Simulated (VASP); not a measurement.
Write the native input for VASP 6.6.1 that does the following.

```yaml
Task: single point
Functional: r2SCAN
Potentials_or_basis: VASP PAW PBE potentials, release 64 (N, Sb, B)
Cutoff: 520 eV
k_mesh: 8 × 8 × 8
Occupations: fermi-dirac, width 0.02 eV
Spin: no spin polarisation
Dipole_correction: no
Further_INCAR_settings: ALGO = Normal; EDIFF = 1e-06; NBANDS = 16
```

Crystal: B2SbN.

```xyz
4
Lattice="1.6238 0.9375 5.3228 -1.6238 0.9375 5.3228 0.0000 -1.8750 5.3228" Properties=species:S:1:pos:R:3 pbc="T T T"
N     0.0000    0.0000    0.0953
Sb    0.0000    0.0000    7.9911
B     0.0000    0.0000   10.2509
B     0.0000    0.0000    1.6232
```

The cell was built by a generator and needn't be a form met in nature.

One way to write it, as run:

POSCAR

```
B2SbN
1.0
    1.6237561261      0.9374760365      5.3228134219
   -1.6237561261      0.9374760365      5.3228134219
    0.0000000000     -1.8749520730      5.3228134219
N Sb B
1 1 2
Direct
    0.0059703807      0.0059703807      0.0059703807
    0.5004286978      0.5004286978      0.5004286978
    0.6419502598      0.6419502598      0.6419502598
    0.1016506617      0.1016506617      0.1016506617
```

INCAR.step1

```
  ALGO = Normal
  EDIFF = 1E-4
  ENCUT = 520
  GGA = PE
  ISMEAR = -1
  LASPH = True
  LCHARG = False
  LREAL = False
  LWAVE = True
  NBANDS = 16
  NELM = 60
  PREC = Accurate
  SIGMA = 0.02
```

INCAR.step2

```
  ALGO = Normal
  EDIFF = 1E-6
  ENCUT = 520
  ISIF = 2
  ISMEAR = -1
  ISTART = 1
  LASPH = True
  LCHARG = False
  LMIXTAU = True
  LREAL = False
  LWAVE = False
  METAGGA = R2SCAN
  NBANDS = 16
  NELM = 60
  PREC = Accurate
  SIGMA = 0.02
```

KPOINTS

```
k-points
0
Gamma
  8 8 8
```

Potentials or basis: VASP PAW PBE potentials, release 64 (N, Sb, B).

Launch:

```sh
$ cat potpaw_PBE.64/N/POTCAR potpaw_PBE.64/Sb/POTCAR potpaw_PBE.64/B/POTCAR > POTCAR
$ cp INCAR.step1 INCAR
$ mpirun -np 1 vasp_std > vasp.out
$ cp INCAR.step2 INCAR
$ mpirun -np 1 vasp_std > vasp.out
```

Results of the run:

```yaml
Pressure: 0.8 GPa
Largest_force: 0.071 eV/Å
Band_gap_on_the_k_mesh: none (metal or under the smearing width)
```

Caveat: the PAW data sets were made with another functional, which shifts forces and pressure a little.

Wall time 4.7 min on 1 thread of AMD EPYC 9R45 (Zen 5) (shared host), peak memory 0.28 GiB.
